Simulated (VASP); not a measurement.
The input files of a VASP run:

File POSCAR:
```
Tb
1
    1.8360000000    -3.1800450000     0.0000000000
    1.8360000000     3.1800450000     0.0000000000
    0.0000000000     0.0000000000     5.8038000000
Tb
2
Direct
  0.3333330000   0.6666670000   0.2500000000
  0.6666670000   0.3333330000   0.7500000000
```

### INCAR
```
SYSTEM = Tb
PREC = Accurate
ENCUT = 400
EDIFF = 1E-6
NELM = 25
ALGO = VeryFast
LREAL = .FALSE.
LASPH = .TRUE.
ISMEAR = 1
SIGMA = 0.1
GGA = PE
LMAXMIX = 6
LWAVE = .FALSE.
LCHARG = .FALSE.
ISIF = 2
HFSCREEN = 0.2
AEXX = 0.25
LHFCALC = .TRUE.
PRECFOCK = Fast
ISYM = 3
```

KPOINTS:
```
Automatic mesh
0
Gamma
2 2 2
0 0 0
```

POTCAR, in this order: Tb_3 (PBE.64 set). Program: vasp_std.

Output of the run:

**standard output**
```
 POSCAR found type information on POSCAR Tb
 POSCAR found :  1 types and       2 ions
 Reading from existing POTCAR
 Reading from existing POTCAR
 LDA part: xc-table for (Slater+PW92), standard interpolation
 POSCAR, INCAR and KPOINTS ok, starting setup
 WAVECAR not read
 entering main loop
       N       E                     dE             d eps       ncg     rms          rms(c)
RMM:   1    -0.324071316479E+04   -0.32407E+04   -0.65393E+03    52   0.890E+02
RMM:   2    -0.335818435626E+04   -0.11747E+03   -0.17082E+03    52   0.258E+02
RMM:   3    -0.332463951041E+04    0.33545E+02   -0.18888E+02    52   0.989E+01
RMM:   4    -0.332685067126E+04   -0.22112E+01   -0.34057E+01    52   0.421E+01
RMM:   5    -0.332797378760E+04   -0.11231E+01   -0.13874E+01    52   0.269E+01
RMM:   6    -0.332853163964E+04   -0.55785E+00   -0.75405E+00    52   0.168E+01
RMM:   7    -0.332878530702E+04   -0.25367E+00   -0.42144E+00    52   0.129E+01
RMM:   8    -0.332889759623E+04   -0.11229E+00   -0.25636E+00    52   0.832E+00
RMM:   9    -0.332904293612E+04   -0.14534E+00   -0.30548E+00   157   0.101E+01
RMM:  10    -0.332903506735E+04    0.78688E-02   -0.64589E-01   155   0.273E+00
RMM:  11    -0.332902529526E+04    0.97721E-02   -0.31363E-01   156   0.243E+00
RMM:  12    -0.332902526143E+04    0.33824E-04   -0.28584E-01   156   0.228E+00    0.139E+01
RMM:  13     0.494581569241E+02    0.33785E+04   -0.17242E+01   208   0.306E+01    0.124E+01
RMM:  14     0.487221997797E+02   -0.73596E+00   -0.62776E-01   164   0.516E+00    0.792E+00
RMM:  15     0.488927405111E+02    0.17054E+00   -0.27107E-01   149   0.365E+00    0.421E+00
RMM:  16     0.489494429153E+02    0.56702E-01   -0.18922E-01   146   0.299E+00    0.203E+00
RMM:  17     0.489757080776E+02    0.26265E-01   -0.17302E-01   144   0.257E+00    0.107E+00
RMM:  18     0.489863507564E+02    0.10643E-01   -0.16669E-01   148   0.243E+00    0.602E-01
RMM:  19     0.489922832067E+02    0.59325E-02   -0.15984E-01   154   0.233E+00    0.293E-01
RMM:  20     0.489927137300E+02    0.43052E-03   -0.16328E-01   160   0.226E+00    0.176E-01
RMM:  21     0.489938865973E+02    0.11729E-02   -0.15960E-01   157   0.224E+00    0.172E-01
RMM:  22     0.489943878110E+02    0.50121E-03   -0.16508E-01   164   0.223E+00    0.106E-01
RMM:  23     0.489938749976E+02   -0.51281E-03   -0.16472E-01   166   0.223E+00    0.609E-02
RMM:  24     0.489939365517E+02    0.61554E-04   -0.16448E-01   165   0.220E+00    0.445E-02
RMM:  25     0.489937677725E+02   -0.16878E-03   -0.16382E-01   168   0.222E+00

 -----------------------------------------------------------------------------
|                                                                             |
|           W    W    AA    RRRRR   N    N  II  N    N   GGGG   !!!           |
|           W    W   A  A   R    R  NN   N  II  NN   N  G    G  !!!           |
|           W    W  A    A  R    R  N N  N  II  N N  N  G       !!!           |
|           W WW W  AAAAAA  RRRRR   N  N N  II  N  N N  G  GGG   !            |
|           WW  WW  A    A  R   R   N   NN  II  N   NN  G    G                |
|           W    W  A    A  R    R  N    N  II  N    N   GGGG   !!!           |
|                                                                             |
|     The electronic self-consistency was not achieved in the given           |
|     number of steps (NELM). The forces and other quantities evaluated       |
|     might not be reliable so examine the results carefully. If you find     |
|     spurious results, we suggest increasing NELM, if you were close to      |
|     convergence or switching to a different ALGO or adjusting the           |
|     density mixing parameters otherwise.                                    |
|                                                                             |
 -----------------------------------------------------------------------------

   1 F= 0.48993768E+02 E0= 0.49003539E+02  d E =-.293128E-01
```

File OUTCAR:
```
------------------------ aborting loop EDIFF was not reached (unconverged)  ----------------------------
  FORCE on cell =-STRESS in cart. coord.  units (eV):
  Direction    XX          YY          ZZ          XY          YZ          ZX
  --------------------------------------------------------------------------------------
  Total      -19.5644618    -19.5644583    -16.0386240      0.0000000      0.0000000      0.0000000
  in kB     -462.5195676   -462.5194853   -379.1659344      0.0000000      0.0000000      0.0000000
  external PRESSURE =    -434.7349958 kB  Pullay stress =       0.0000000 kB
  volume of cell :       67.77
      direct lattice vectors                 reciprocal lattice vectors
     1.836000000 -3.180045000  0.000000000     0.272331155 -0.157230479  0.000000000
     1.836000000  3.180045000  0.000000000     0.272331155  0.157230479  0.000000000
     0.000000000  0.000000000  5.803800000     0.000000000  0.000000000  0.172300906
 POSITION                                       TOTAL-FORCE (eV/Angst)
 -----------------------------------------------------------------------------------
      1.83600      1.06002      1.45095        -0.000000      0.000000     -0.000000
      1.83600     -1.06002      4.35285         0.000000     -0.000000      0.000000
 -----------------------------------------------------------------------------------
    total drift:                                0.000887      0.000390     -0.008512
  FREE ENERGIE OF THE ION-ELECTRON SYSTEM (eV)
  ---------------------------------------------------
  free  energy   TOTEN  =        48.9937677725 eV

  energy  without entropy=       49.0230805444  energy(sigma->0) =       49.00353870

  exchange ACFDT corr.  =        -0.16634233  see jH, gK, PRB 81, 115126
```
(Selected blocks of OUTCAR.)

Q: Read input and log: which fault does this run have?
(A) ICHARG = 11 asks for a fixed density, but there is no CHGCAR
(B) SIGMA is far too large
(C) EDIFF is too loose for the force threshold
(D) a hybrid functional was run with ALGO = VeryFast

A: D, a hybrid functional was run with ALGO = VeryFast. Convergence was not reached. Against the sound run, the energy per atom (σ→0) increases by 30.114 eV/atom; the pressure decreases by 34.01 GPa.

To mend it, set ALGO = Normal and raise NELM to 100: the mended run takes 41 steps, more than the 25 allowed here.

The mended run (HSE06 screened hybrid, plane waves, VASP's PBE PAW potentials (set 64)) converges, and its OSZICAR ends with
```
   1 F= -.11227114E+02 E0= -.11225157E+02  d E =-.587173E-02
```

The compound is Tb in the hcp structure. The cell was not relaxed at this level. The 4f electrons are frozen in the core of the lanthanide potential, so the 4f levels and their magnetism are missing.
